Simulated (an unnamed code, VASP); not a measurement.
## Mg5ZrN2 in VASP and in the unnamed code

```xyz
8
Lattice="3.2000 0.0000 0.0000 -1.6000 2.7713 0.0000 0.0000 0.0000 13.2000" Properties=species:S:1:pos:R:3 pbc="T T T"
Mg    1.6000    0.9238    2.3760
Mg    1.6000    0.9238   10.8240
Mg    0.0000    0.0000    8.7120
Mg    1.6000    0.9238    6.6000
Mg    0.0000    0.0000    4.4880
Zr    0.0000    0.0000    0.0000
N     0.0000    1.8475    1.2540
N     0.0000    1.8475   11.9460
```

Alike in both runs: task relaxation of cell and atoms; functional PBE; k mesh 6 × 6 × 2; occupations gaussian, width 0.2 eV; no spin polarisation.

```csv
,VASP,unnamed code
version,VASP 6.6.1,unnamed code
potentials or method,"VASP PAW PBE potentials, release 64 (Mg, Zr_sv, N)","scalar-relativistic, plane waves, PAW"
plane-wave cutoff (eV),600,420
valence electrons in the cell,32,72
```

|  | VASP | unnamed code | unnamed code less VASP |
| --- | --- | --- | --- |
| gap on the k mesh at the Fermi level, each at its own relaxed structure (eV) | none | none | - |
| relaxed volume (Å³/atom) | 17.29 | 17.14 | -0.144 |
| relaxed cell length with the largest relative difference (Å) | 3.190 | 3.174 | -0.0160 |
| energy change over the relaxation (meV/atom) | -208 | -210 | -2.5 |

A gap of «none» marks a metal or a gap that the smearing closes. The two sets of potentials don't hold the same shells in valence.

Caveats: the k mesh is coarse (spacing up to 0.38 Å⁻¹), so the values aren't converged; the volume moved by over 15 % (VASP).

Cost of the runs:

|  | VASP | unnamed code |
| --- | --- | --- |
| wall time | not given | 60 s |
| run on | 1 core | 1 thread |
| processor | Intel Xeon 6975P-C (Granite Rapids) | Arm Neoverse V2 |
| launch command | `mpirun -np 1 vasp_std > vasp.out` | `dft run input.yaml --threads 1 --pin off --max-ram 2560MiB --backend cpu --events-out ev --progress --plain --runs-dir out` |

Each run was timed once on a shared host, so it is rough. The unnamed code's time covers its whole relaxation, of 8 steps. The unnamed code was a development build.
